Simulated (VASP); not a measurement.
# InB2 (Cmmm) in VASP: relaxation of cell and atoms with PBE

Aim: the relaxation of cell and atoms of InB2 with PBE.

Everything below comes from runs of VASP 6.6.1. Logs are shortened: lines on timing, memory, paths and dates and some standing lists are left out, and cuts for length are marked.

### Step 1. The structure

It takes space group Cmmm (No. 65, orthorhombic). Conventional cell: a = 3.189 Å, b = 7.277 Å, c = 3.653 Å, α = 90.00°, β = 90.00°, γ = 90.00°. Around In (site symmetry mmm) lie 4 B at 2.52 Å. B (site symmetry m2m) is surrounded by 2 B at 1.60 Å.

The cell was built by a generator and needn't be a form met in nature.

### Step 2. Relaxation of cell and atoms, PBE

Input file INCAR:

```
PREC = Accurate
ENCUT = 600
EDIFF = 1E-6
ISMEAR = 0
SIGMA = 0.1
LREAL = F
LASPH = T
NELM = 100
ALGO = Normal
ISIF = 3
LWAVE = F
LCHARG = F
GGA = PE
IBRION = 2
NSW = 100
EDIFFG = -0.01
```

Input file KPOINTS:

```
Automatic mesh
0
Gamma
  16 16 12
```

Input file POSCAR:

```
InB2
1.0
    1.5947222273     -3.6384895360      0.0000000000
    1.5947222273      3.6384895360      0.0000000000
    0.0000000000      0.0000000000      3.6526669464
In B
1 2
Direct
    0.0000000000      0.0000000000      0.5000000000
    0.7614717725      0.2385282275      0.0000000000
    0.2385282275      0.7614717725      0.0000000000
```

Potentials or basis: VASP PAW PBE potentials, release 64 (In_d, B).

The run is started by

```
> cat potpaw_PBE.64/In_d/POTCAR potpaw_PBE.64/B/POTCAR > POTCAR
> mpirun -np 1 vasp_std > vasp.out
```

OUTCAR:

```text
PREC = Accurate
   ENCUT = 600
   EDIFF = 1E-6
   ISMEAR = 0
   LREAL = F
   LASPH = T
   NELM = 100
   ISIF = 3
   GGA = PE
   IBRION = 2
   NSW = 100
   EDIFFG = -0.01

 ion  position               nearest neighbor table
   1  0.000  0.000  0.500-   2 2.52   3 2.52   2 2.52   3 2.52   2 3.08   2 3.08   3 3.08   3 3.08
                             2 3.08   2 3.08   3 3.08   3 3.08
   2  0.761  0.239  0.000-   3 1.60   3 1.60   1 2.52   1 2.52   1 3.08   1 3.08   1 3.08   1 3.08

   3  0.239  0.761  0.000-   2 1.60   2 1.60   1 2.52   1 2.52   1 3.08   1 3.08   1 3.08   1 3.08

  LATTYP: Found a base centered orthorhombic cell.
 ALAT       =     3.1894444546
 B/A-ratio  =     2.2815820045
 C/A-ratio  =     1.1452361057

  Lattice vectors:

 A1 = (   1.5947222273,  -3.6384895360,   0.0000000000)
 A2 = (   1.5947222273,   3.6384895360,   0.0000000000)
 A3 = (   0.0000000000,   0.0000000000,   3.6526669464)

Analysis of symmetry for initial positions (statically):
=====================================================================
 Subroutine PRICEL returns:
 Original cell was already a primitive cell.

 Routine SETGRP: Setting up the symmetry group for a
 base centered orthorhombic supercell.

 Subroutine GETGRP returns: Found  8 space group operations
 (whereof  8 operations were pure point group operations)
 out of a pool of  8 trial point group operations.

The static configuration has the point symmetry D_2h.

Analysis of symmetry for dynamics (positions and initial velocities):
=====================================================================
 Subroutine PRICEL returns:
 Original cell was already a primitive cell.

 Routine SETGRP: Setting up the symmetry group for a
 base centered orthorhombic supercell.

 Subroutine GETGRP returns: Found  8 space group operations
 (whereof  8 operations were pure point group operations)
 out of a pool of  8 trial point group operations.

The dynamic configuration has the point symmetry D_2h.

 Subroutine INISYM returns: Found  8 space group operations
 (whereof  8 operations are pure point group operations),
 and found     1 'primitive' translations

----------------------------------------------------------------------------------------

                                     Primitive cell

  volume of cell :      42.3883

  direct lattice vectors                    reciprocal lattice vectors
     1.594722227 -3.638489536  0.000000000     0.313534226 -0.137419661  0.000000000
     1.594722227  3.638489536  0.000000000     0.313534226  0.137419661  0.000000000
     0.000000000  0.000000000  3.652666946     0.000000000  0.000000000  0.273772565

[... 106 lines left out ...]
  volume/ion in A,a.u.               =      14.13        95.35
  Fermi-wavevector in a.u.,A,eV,Ry     =   1.252883  2.367606 21.357290  1.569717
  Thomas-Fermi vector in A             =   2.386762
   LORBIT       =      0    0 simple, 1 ext, 2 COOP (PROOUT), +10 PAW based schemes
   GGA     = PE    functional components
   LHFCALC =     F    Hartree Fock is set to
   AEXX    =    0.0000 exact exchange contribution
   IVDW    =     0    specifies the selected vdW correction
   LEPSILON=     F    determine dielectric tensor
   LRPA    =     F    only Hartree local field effects (RPA)
 conjugate gradient relaxation of ions
 non-spin polarized calculation
 Gauss-broadening in eV      SIGMA  =   0.10
  energy-cutoff  :      600.00
  volume of cell :       42.39
 maximum number of plane-waves:      1445
   NGX = 15   NGY = 15   NGZ = 15

--------------------------------------- Ionic step        1  -------------------------------------------

 number of electron      18.9999995 magnetization

 Free energy of the ion-electron system (eV)
  ---------------------------------------------------
  ext. energy  EPLUGINS =         0.00000000
  ---------------------------------------------------
  free energy    TOTEN  =       -14.40250294 eV

  energy without entropy =      -14.39840099  energy(sigma->0) =      -14.40045197

------------------------ aborting loop because EDIFF is reached ----------------------------------------

  FORCE on cell =-STRESS in cart. coord.  units (eV):
  Direction    XX          YY          ZZ          XY          YZ          ZX
  --------------------------------------------------------------------------------------
  -------------------------------------------------------------------------------------
  Total       -0.6482268      0.3176273      0.3009857     -0.0000000      0.0000000      0.0000000
  in kB      -24.5014245     12.0055527     11.3765386     -0.0000000      0.0000000      0.0000000
  external PRESSURE =      -0.3731111 kB  Pullay stress =       0.0000000 kB
[... 135 lines left out ...]
--------------------------------------- Ionic step        5  -------------------------------------------

 number of electron      18.9999995 magnetization

 Free energy of the ion-electron system (eV)
  ---------------------------------------------------
  ext. energy  EPLUGINS =         0.00000000
  ---------------------------------------------------
  free energy    TOTEN  =       -14.40736624 eV

  energy without entropy =      -14.40298780  energy(sigma->0) =      -14.40517702

 E-fermi :   6.3909     XC(G=0): -10.5812

 val. band max:        6.3851668340   @ k =   0.2500   0.1250   0.3333
 cond. band min:       6.3920826469   @ k =   0.3125   0.1875   0.0000
 fundamental gap:      0.0069158129
 Fermi energy:         6.3909472033

 k-point     1 :       0.0000    0.0000    0.0000
  band No.  band energies     occupation
      1      -8.5117      2.00000
      2      -8.1892      2.00000
      3      -8.1254      2.00000
      4      -8.0891      2.00000
      5      -8.0371      2.00000
      6      -5.4105      2.00000
      7       2.8404      2.00000
      8       3.6458      2.00000
      9       3.6574      2.00000
     10       4.3016      2.00000
     11      11.2372      0.00000
     12      11.8359      0.00000
     13      13.7742      0.00000
[... 354 lines left out ...]
  band No.  band energies     occupation
      1      -8.5111      2.00000
      2      -8.1869      2.00000
      3      -8.1284      2.00000
      4      -8.0874      2.00000
      5      -8.0373      2.00000
      6      -5.3756      2.00000
      7       2.8286      2.00000
      8       3.0597      2.00000
      9       3.6876      2.00000
     10       4.8579      2.00000
     11      11.3031      0.00000
     12      11.8234      0.00000
     13      13.7340      0.00000

 [... further k-points ...]
[... 5 lines left out ...]
  --------------------------------------------------------------------------------------
  -------------------------------------------------------------------------------------
  Total       -0.0164454      0.0018530     -0.0167069      0.0000000      0.0000000      0.0000000
  in kB       -0.6137430      0.0691535     -0.6235042      0.0000000      0.0000000      0.0000000
  external PRESSURE =      -0.3893646 kB  Pullay stress =       0.0000000 kB
[... 18 lines left out ...]
  FREE ENERGIE OF THE ION-ELECTRON SYSTEM (eV)
  ---------------------------------------------------
  free  energy   TOTEN  =       -14.4073662373 eV

  energy  without entropy=      -14.4029878044  energy(sigma->0) =      -14.40517702

 reached required accuracy - stopping structural energy minimisation
```

CONTCAR:

```text
InB2
   1.00000000000000
     1.5856576551353634   -3.6735369342404001    0.0000000000000000
     1.5856576551353634    3.6735369342404001    0.0000000000000000
     0.0000000000000000    0.0000000000000000    3.6850505653383907
  In              B
     1     2
Direct
     0.0000000000000000    0.0000000000000000    0.5000000000000000
     0.7609461796469984    0.2390538203530017    0.0000000000000000
     0.2390538203530017    0.7609461796469984    0.0000000000000000

  0.00000000E+00  0.00000000E+00  0.00000000E+00
  0.00000000E+00  0.00000000E+00  0.00000000E+00
  0.00000000E+00  0.00000000E+00  0.00000000E+00
```

It took 11 min on 1 thread of Intel Xeon Platinum 8259CL at 2.50GHz (Skylake/Cascade Lake), shared host; peak memory 0.49 GiB.

What came out:

```yaml
Free_energy: -14.4074 eV
Relaxed_volume: 14.31 Å³/atom
Relaxed_cell: a = 4.001 Å, b = 4.001 Å, c = 3.685 Å, α = 90.00°, β = 90.00°, γ = 133.31°
Space_group_after_relaxing_to_0.05_Å: Cmmm (No. 65)
Energy_gained_by_relaxing: 1.6 meV/atom
Ionic_steps: 5
Pressure_after_relaxing: 0.0 GPa
Largest_force_after_relaxing: 0.007 eV/Å
Band_gap_on_the_k_mesh: none (metal or under the smearing width)
```

Forces on the atoms (eV/Å):
```
In   0.000  0.000  0.000
B    0.000  0.007  0.000
B    0.000 -0.007  0.000
```

Step by step:
```csv
step,energy change (eV),largest force (eV/Å),pressure (GPa),volume (Å³)
1,0.0000,0.0487,-0.04,42.39
2,-0.0025,0.0152,1.33,42.36
3,-0.0034,0.0266,0.85,42.37
4,-0.0048,0.0115,0.18,42.80
5,-0.0049,0.0072,-0.04,42.93
```

Final structure:
```
In B
1.0
     1.58566   -3.67354    0.00000
     1.58566    3.67354    0.00000
     0.00000    0.00000    3.68505
In B
1 2
Cartesian
  0.0000 0.0000 1.8425
  1.5857 -1.9172 0.0000
  1.5857 1.9172 0.0000
```

Levels at points of the mesh, in eV from the Fermi level:
```tsv
k point	band 7	band 8	band 9	band 10	band 11	band 12
(0.00, 0.00, 0.00)	-3.55	-2.75	-2.73	-2.09	4.85	5.44
(0.50, 0.00, 0.00)	-8.21	-2.71	-1.79	0.83	1.91	2.53
(0.50, 0.50, 0.00)	-7.91	-3.85	-1.27	2.60	2.78	3.73
(0.00, 0.00, 0.50)	-7.85	-3.50	-1.25	2.33	2.67	3.59
(0.50, 0.00, 0.50)	-7.01	-3.68	-2.84	-1.19	0.89	1.68
(0.50, 0.50, 0.50)	-5.49	-5.37	-4.66	-3.56	5.53	7.13
```
